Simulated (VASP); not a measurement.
All values below come from LDA (Ceperley-Alder, Perdew-Zunger), VASP's LDA PAW potentials (set 64) (plane waves; VASP).

Input for VASP

### INCAR
```
# general
SYSTEM   =  NaBr
PREC     =  Accurate
ENCUT    =  520
LREAL    =  .FALSE.
LASPH    =  .TRUE.

# electronic loop
EDIFF    =  1E-7
NELM     =  100
ALGO     =  Normal
LMAXMIX  =  4

# smearing
ISMEAR   =  0
SIGMA    =  0.05

# ions
ISIF     =  2

# output
LWAVE    =  .FALSE.
LCHARG   =  .FALSE.
```

File KPOINTS:
```
Automatic mesh
0
Gamma
8 8 8
0 0 0
```

File POSCAR:
```
NaBr
1
    0.0000000000     2.9510877514     2.9510877514
    2.9510877514     0.0000000000     2.9510877514
    2.9510877514     2.9510877514     0.0000000000
Na Br
1 1
Direct
  0.0000000000   0.0000000000   0.0000000000
  0.5000000000   0.5000000000   0.5000000000
```

POTCAR, in this order: Na_pv Br (LDA.64 set). Program: vasp_std.

Task: What will the output report for the number of irreducible k-points (NKPTS), largest plane-wave count, number of space-group operations, FFT grid (NGX, NGY, NGZ)?

Result: 
```json
{
 "number of irreducible k-points (NKPTS)": "29",
 "largest_plane_wave_count": "1411",
 "number_of_space_group_operations": "48",
 "FFT grid (NGX, NGY, NGZ)": "32 × 32 × 32"
}
```

The compound is NaBr in the rock salt structure. This cell is one point of a volume scan, at 1.06 of the reference volume.
